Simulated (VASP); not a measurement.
Input:

```
NbN
1.0
    0.00000     2.16688     2.16688
    2.16688     0.00000     2.16688
    2.16688     2.16688     0.00000
Nb N
1 1
Cartesian
  0.00000   0.00000   0.00000
  2.16688   2.16688   2.16688
```

Level of theory: optB88-vdW, VASP's PBE PAW potentials (set 64) (plane waves; VASP). Numerical set-up: 520 eV cut-off, 14×14×14 Γ-centred mesh, first-order Methfessel-Paxton smearing of 0.10 eV, potentials Nb_sv N.

**Question.** Give the stress tensor in GPa (positive for a compressed cell).

**Answer.** 
```
22.01   0.00   0.00
 0.00  22.01   0.00
 0.00   0.00  22.01
```
The pressure is its mean diagonal, 22.01 GPa.

The compound is NbN in the rock salt structure, the cubic δ form, which competes with hexagonal ones. This cell is one point of a volume scan, at 0.94 of the reference volume. VASP warned that the highest band is occupied, so more bands are needed.
